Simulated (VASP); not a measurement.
# SiC (Moissanite 6H): structure and properties in VASP, part 3 of 6

How well does PBE reproduce what experiment finds for SiC (Moissanite 6H)? The cell is relaxed first, and properties follow on it. The start is a cell from a database of measured crystal structures.

VASP 6.6.1; PBE; plane waves and PAW (Si, C).

So far, gap on the k-mesh (eV): step 2 (relaxing cell and atoms (PBE)) 2.03. The relaxed cell has a = 3.095, c = 15.185 Å (conventional setting).

The database entry behind the starting cell differs from later determinations by our own check (an axis about 0.5 % long against later determinations), so it need not match the best structure at ambient conditions.

## (5) Density of states (PBE)

Here the states are counted by energy and projected on the atoms. The mesh is finer than in the run before.

File INCAR:

```
SYSTEM = SiC
PREC = Accurate
ENCUT = 520
EDIFF = 1E-06
NELM = 100
ISMEAR = -5
SIGMA = 0.05
LREAL = .FALSE.
ALGO = Normal
GGA = PE
NBANDS = 52
LORBIT = 11
LWAVE = .FALSE.
LCHARG = .FALSE.
KPAR = 8
NEDOS = 2001
```

File POSCAR:

```
SiC
1.0
    3.0949066422      0.0000000000      0.0000000000
   -1.5474533211      2.6802677745      0.0000000000
    0.0000000000      0.0000000000     15.1853706574
Si C
6 6
Direct
    0.0000000000      0.0000000000      0.1250450652
    0.0000000000      0.0000000000      0.6250450652
    0.3333333333      0.6666666667      0.2918090235
    0.6666666667      0.3333333333      0.7918090235
    0.3333333333      0.6666666667      0.9583150139
    0.6666666667      0.3333333333      0.4583150139
    0.0000000000      0.0000000000      0.9996929477
    0.0000000000      0.0000000000      0.4996929477
    0.3333333333      0.6666666667      0.1668266394
    0.6666666667      0.3333333333      0.6668266394
    0.3333333333      0.6666666667      0.8333113103
    0.6666666667      0.3333333333      0.3333113103
```

File KPOINTS:

```
Automatic mesh
0
Gamma
12 12 3
0 0 0
```

The projector-augmented-wave data sets are Si and C (PBE family, release 64).

The run is started by

```
> mpirun -np 8 vasp_std
```

Output:

```text
[... set-up lines as in an earlier step ...]
 entering main loop
       N       E                     dE             d eps       ncg     rms          rms(c)
DAV:   1     0.887977380551E+02    0.88798E+02   -0.20652E+04  3952   0.834E+02
DAV:   2    -0.915342523079E+02   -0.18033E+03   -0.16807E+03  4908   0.165E+02
DAV:   3    -0.101169956636E+03   -0.96357E+01   -0.95197E+01  5000   0.324E+01
DAV:   4    -0.101259250907E+03   -0.89294E-01   -0.89196E-01  4816   0.369E+00
DAV:   5    -0.101260053564E+03   -0.80266E-03   -0.80251E-03  4932   0.346E-01    0.212E+01
DAV:   6    -0.905683399364E+02    0.10692E+02   -0.15775E+01  4648   0.143E+01    0.965E+00
DAV:   7    -0.904315306379E+02    0.13681E+00   -0.35586E+00  5008   0.608E+00    0.416E+00
DAV:   8    -0.903791463121E+02    0.52384E-01   -0.13726E-01  4644   0.129E+00    0.150E+00
DAV:   9    -0.903726729781E+02    0.64733E-02   -0.25629E-02  4704   0.638E-01    0.192E-01
DAV:  10    -0.903735346550E+02   -0.86168E-03   -0.27385E-03  4944   0.165E-01    0.997E-02
DAV:  11    -0.903737395811E+02   -0.20493E-03   -0.30361E-04  4424   0.701E-02    0.319E-02
DAV:  12    -0.903737393522E+02    0.22894E-06   -0.21690E-05  4624   0.167E-02    0.144E-02
DAV:  13    -0.903737414945E+02   -0.21423E-05   -0.31200E-06  4664   0.643E-03    0.441E-03
DAV:  14    -0.903737414074E+02    0.87073E-07   -0.66468E-07  2500   0.277E-03
   1 F= -.90373741E+02 E0= -.90373741E+02  d E =0.000000E+00
```

The job ended after 23 s (8 MPI ranks of Intel Xeon 6975P-C (Granite Rapids), shared host; peak memory 3 GiB; 2.4 min of CPU time).

From OUTCAR (step 5):

```text
   k-points           NKPTS =     38   k-points in BZ     NKDIM =     38   number of bands    NBANDS=     52

   NELECT =      48.0000    total number of electrons

 E-fermi :   7.9982

 k-point     1 :       0.0000    0.0000    0.0000
  band No.  band energies     occupation
    ...
     20       7.6893      2.00000
     21       7.6893      2.00000
     22       7.9546      2.00000
     23       7.9902      2.00000
     24       7.9902      2.00000
     25      13.0423      0.00000
     26      13.2143      0.00000
     27      13.6180      0.00000
     28      14.1283      0.00000
     29      14.1283      0.00000
    ...

  Total       -0.0225896     -0.0225896     -0.0028049      0.0000000      0.0000000      0.0000000
  in kB       -0.2873219     -0.2873219     -0.0356759      0.0000000      0.0000000      0.0000000
  external PRESSURE =      -0.2034399 kB  Pullay stress =       0.0000000 kB

 POSITION                                       TOTAL-FORCE (eV/Angst)
 -----------------------------------------------------------------------------------
      0.00000      0.00000      1.89886         0.000000      0.000000     -0.000773
      0.00000      0.00000      9.49154         0.000000      0.000000     -0.000773
     -0.00000      1.78685      4.43123         0.000000      0.000000      0.003589
      1.54745      0.89342     12.02391        -0.000000     -0.000000      0.003589
     -0.00000      1.78685     14.55237        -0.000000      0.000000     -0.002882
      1.54745      0.89342      6.95968         0.000000     -0.000000     -0.002882
      0.00000      0.00000     15.18071         0.000000      0.000000     -0.000485
      0.00000      0.00000      7.58802         0.000000     -0.000000     -0.000485
     -0.00000      1.78685      2.53332         0.000000      0.000000      0.000266
      1.54745      0.89342     10.12601        -0.000000     -0.000000      0.000266
     -0.00000      1.78685     12.65414        -0.000000     -0.000000      0.000284
      1.54745      0.89342      5.06146         0.000000      0.000000      0.000284
 -----------------------------------------------------------------------------------
    total drift:                                0.000000      0.000000     -0.000742

  FREE ENERGIE OF THE ION-ELECTRON SYSTEM (eV)
  ---------------------------------------------------
  free  energy   TOTEN  =       -90.3737414074 eV

  energy  without entropy=      -90.3737414074  energy(sigma->0) =      -90.37374141

[... 7 parts as in an earlier step ...]

[... 9 further parts left out ...]
```

Numbers from this step:

```yaml
irreducible_k_points: 38
free_energy_toten: -90.3737 eV
fermi_energy: 7.998 eV
pressure: -0.02034 GPa
conduction_bottom_at_k: 0.5, 0, 0.3333
least_direct_gap_on_the_k_mesh: 3.125 eV
```

The density of states has structure finer than the step of the table below, so its rows give means over 1 eV, whole bins alone (the curve runs from -12.0 to 5.40 eV). Peaks (eV: height): total -10.4: 5.87, -7.3: 6.61, -3.2: 7.08, -1.6: 7.63; C p -7.3: 1.14, -3.2: 2.04, -1.6: 2.81, 4.6: 0.459; Si p -4.2: 0.816, -3.2: 1.25, -2.3: 1.25, -1.7: 1.23; Si s -7.3: 1.72, -6.9: 1.08; C s -10.4: 2.49, -6.9: 0.326.

States under -12.0 eV and over 5.4 eV are left out. Density of states against energy, zero at the valence-band top; means over each step; values in states/eV/cell:

```tsv
energy (eV)	total	C p	Si p	Si s	C s
-11	3.56	0.0356	0.316	0.290	1.34
-10	1.02	0.00424	0.118	0.0209	0.437
-9	3.4e-4	5.5e-5	3.7e-5	5.3e-5	7.5e-6
-8	1.97	0.331	0.157	0.438	0.0543
-7	4.69	0.813	0.331	1.08	0.254
-6	2.57	0.480	0.273	0.345	0.221
-5	3.70	0.827	0.548	0.247	0.169
-4	4.60	1.18	0.746	0.225	0.141
-3	6.09	1.81	1.06	0.172	0.106
-2	6.90	2.40	1.15	0.0913	0.0653
-1	4.65	1.85	0.639	0.0288	0.0250
0	0.755	0.340	0.0666	9.8e-4	0.00148
1	0	0	0	0	0
2	0.285	0.0137	0.0268	0.00578	0.0211
3	1.49	0.0999	0.141	0.0490	0.0829
4	3.00	0.260	0.284	0.153	0.123
```

The gap on this mesh is 2.03 eV. In the top eV of the valence band the largest shares in the PAW spheres are C p 43 % and Si p 11 %. The rest lies in smaller channels or between the spheres.

[end of part 3 of 6]

[Lines on the potential files, build, host, timing and source positions are cut from VASP's logs without a mark.]

[Logs are printed without paths, hosts, clocks, repeated set-up lines and the standing remarks that a program may print on its own settings, such as how far it seeks lower states.]

[Hosts, paths, dates, database ids (printed as entryN), source tags and the programs' standing remarks are cut or masked in the printed files.]

[A measured line is paired with the nearest computed mode of its activity, which favours agreement.]

[In band tables of VASP the shares of atoms and orbitals are scaled to a sum of 1 inside the atoms' spheres.]
